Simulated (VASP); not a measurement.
An input for the unnamed code (written as the equivalent of a VASP run, and not itself run):

Unnamed-code input:
```yaml
crystal:
  lattice:
    - [0.0000000, 3.0100000, 3.0100000]
    - [3.0100000, 0.0000000, 3.0100000]
    - [3.0100000, 3.0100000, 0.0000000]
  atoms:
    - { symbol: Sr, position: [0.0000000, 0.0000000, 0.0000000] }
    - { symbol: S, position: [0.5000000, 0.5000000, 0.5000000] }
kpoints:
  mp_grid: { grid: [7, 7, 7] }
hamiltonian:
  xc: pbe
  pseudopotentials: { kind: paw }
scf:
  occupations: { method: gaussian, width: 0.05 }
  max_iter: 100
output: { forces: true, stress: true, eigenvalues: true }
```

Translate this input to VASP (INCAR, KPOINTS, POSCAR, choice of POTCAR).

One answer among several that fit: 
### POSCAR
```
SrS
3.010
  0.0000000000   1.0000000000   1.0000000000
  1.0000000000   0.0000000000   1.0000000000
  1.0000000000   1.0000000000   0.0000000000
Sr S
1 1
Cart
  0.0000000000   0.0000000000   0.0000000000
  1.0000000000   1.0000000000   1.0000000000
```

**KPOINTS**
```
Automatic mesh
0
Gamma
7 7 7
0 0 0
```

**INCAR**
```
LCHARG=.FALSE.
GGA=PE
ISIF=2   ! forces and stress, cell fixed
SIGMA=0.05   ! width (eV)
PREC=Accurate
SYSTEM=SrS
LASPH=.TRUE.   ! aspherical one-centre terms
ALGO=Normal   ! blocked Davidson
NELM=100   ! most electronic steps
LMAXMIX=4
EDIFF=1E-6
ISMEAR=0
ENCUT=400   ! plane-wave cut-off (eV)
LREAL=.FALSE.
LWAVE=.FALSE.
```

POTCAR, in this order: Sr_sv S (PBE.64 set). Program: vasp_std.

Limits of the translation: each code has its own PAW files, so the cut-off isn't converted (ENCUT is set for VASP's; basis.ecutwfc is left out, and the unnamed code then takes the one that its files recommend); the unnamed code stops its SCF on the density residual and VASP on the energy change (EDIFF).

The compound is SrS in the rock salt structure. The cell was not relaxed at this level.
